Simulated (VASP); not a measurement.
Zr2CF2, 5 atoms in the cell. The cell holds a slab with vacuum, 5 atoms: a = 3.282 Å, b = 3.282 Å, c = 34.000 Å, α = 90.00°, β = 90.00°, γ = 120.00°. The cell was built by a generator and needn't be a form met in nature.

| Item | Value |
| --- | --- |
| Program | VASP 6.6.1 |
| Task | single point |
| Functional | PBE |
| Dispersion | D3(BJ) |
| Potentials or basis | VASP PAW PBE potentials, release 64 (Zr_sv, C, F) |
| Cutoff | 520 eV |
| k mesh | 12 × 12 × 1 |
| Occupations | gaussian, width 0.1 eV |
| Spin | no spin polarisation |
| Dipole correction | yes |
| Further INCAR settings | ALGO = Fast; EDIFF = 1e-06; NBANDS = 29 |

Potentials or basis: VASP PAW PBE potentials, release 64 (Zr_sv, C, F).

Run with:

```console
$ cat potpaw_PBE.64/Zr_sv/POTCAR potpaw_PBE.64/C/POTCAR potpaw_PBE.64/F/POTCAR > POTCAR
$ mpirun -np 1 vasp_std > vasp.out
```

Hardware: 1 thread of Intel(R) Xeon(R) Platinum 8488C (Sapphire Rapids), with other jobs on the host.

Question: How long does it take, and how much memory?

Answer: It took 5.7 min on 1 thread of Intel(R) Xeon(R) Platinum 8488C (Sapphire Rapids), with other jobs on the host, peak memory 0.46 GiB. Counts: scf iterations 28, k points 19.
